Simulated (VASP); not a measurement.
A cell of Rh (fcc) near equilibrium:

```xyz
1
Lattice="0.0000 1.9115 1.9115 1.9115 0.0000 1.9115 1.9115 1.9115 0.0000" Properties=species:S:1:pos:R:3 pbc="T T T"
Rh     0.0000     0.0000     0.0000
```

Calculation: PBE GGA, VASP's PBE PAW potentials (set 64) (plane waves; VASP 6.6.1).

| run | ΔE (meV/atom) | σxx | σyy | σzz | largest shear component, with its sign (GPa) | largest force (eV/Å) |
|---|---|---|---|---|---|---|
| as it is | 0.0 | 1.49 | 1.49 | 1.49 | 0.00 | 0.000 |
| after one change | 107.5 | 32.41 | 20.46 | 32.41 | 0.00 | 0.000 |
Stress is in GPa, positive when the cell is compressed.

Problem. Name the change that produced these shifts.
(A) biaxial strain of +0.5 % in the yz plane
(B) biaxial strain of -4.0 % in the xz plane
(C) isotropic strain of -2.0 %

Solution. B, biaxial strain of -4.0 % in the xz plane

The compound is Rh in the fcc structure.
